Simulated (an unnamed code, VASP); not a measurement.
MgCl2: VASP beside the unnamed code

```
CELL_PARAMETERS angstrom
3.51568 0.00000 0.00000
-1.75784 3.04467 0.00000
0.00000 0.00000 32.00000
ATOMIC_POSITIONS crystal
Mg 0.00000 0.00000 0.50000
Cl 0.33333 0.66667 0.54812
Cl 0.33333 0.66667 0.45188
```

The cell was built by a generator and needn't be a form met in nature.

Alike in both runs: functional PBE; dispersion D3(BJ); k mesh 9 × 9 × 1; occupations gaussian, width 0.02 eV; no spin polarisation.

The unnamed code relaxed the structure, and its values are those at the end. VASP's run is a single point on that final structure, the one shown.

```csv
,VASP,unnamed code
version,VASP 6.6.1,unnamed code
potentials or method,"VASP PAW PBE potentials, release 64 (Mg, Cl)","scalar-relativistic, plane waves, PAW"
plane-wave cutoff (eV),520,420
valence electrons in the cell,16,24
```

|  | VASP | unnamed code | unnamed code less VASP |
| --- | --- | --- | --- |
| gap on the k mesh at the Fermi level (eV) | 4.89 | 4.89 | +0.003 |
| least direct gap on the mesh (eV) | 4.89 | 4.89 | +0.003 |
| rms of the force components (eV/Å) | 0.009 | 0.000 | -0.0087 |

The two sets of potentials don't hold the same shells in valence.

A hybrid or GW would open this gap; PBE tends to underestimate it.
